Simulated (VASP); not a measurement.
OSZICAR of a VASP run on Ge43H16P:

File OSZICAR:
```
       N       E                     dE             d eps       ncg     rms          rms(c)
DAV:   1    -0.246734575263E+03   -0.24673E+03   -0.45534E-04  3824   0.142E-01    0.251E-02
DAV:   2    -0.246734528797E+03    0.46466E-04   -0.13027E-03  3840   0.259E-01    0.289E-02
DAV:   3    -0.246734316880E+03    0.21192E-03   -0.25322E-04  3416   0.121E-01    0.394E-03
DAV:   4    -0.246734318502E+03   -0.16218E-05   -0.26312E-05  3328   0.109E-02    0.346E-03
DAV:   5    -0.246734318321E+03    0.18031E-06   -0.36057E-06  2792   0.390E-03
   1 F= -.24673432E+03 E0= -.24673271E+03  d E =-.322582E-02  mag=     1.0000
```

**Question.** Which electronic solver shows in the log?

**Answer.** It is blocked Davidson (ALGO = Normal, or the opening steps of other solvers). The INCAR had ALGO = Normal.

**Question.** How was spin treated?

**Answer.** Collinear spin (ISPIN = 2): the summary line carries one mag value, 1.00 μB in the cell.

**Question.** Can the final energy be trusted as converged?

**Answer.** The run converged. It stopped with EDIFF = 1E-6, NELM = 100 (PBE GGA, plane waves, VASP's PBE PAW potentials (set 64)). This is a single-point run: the electronic energy is converged, but the atoms were not moved, and forces of up to 0.13 eV/Å remain.

The cell is a thin slab with vacuum, built from Ge (diamond). The total moment is imposed (NUPDOWN), so this need not be the lowest spin state.
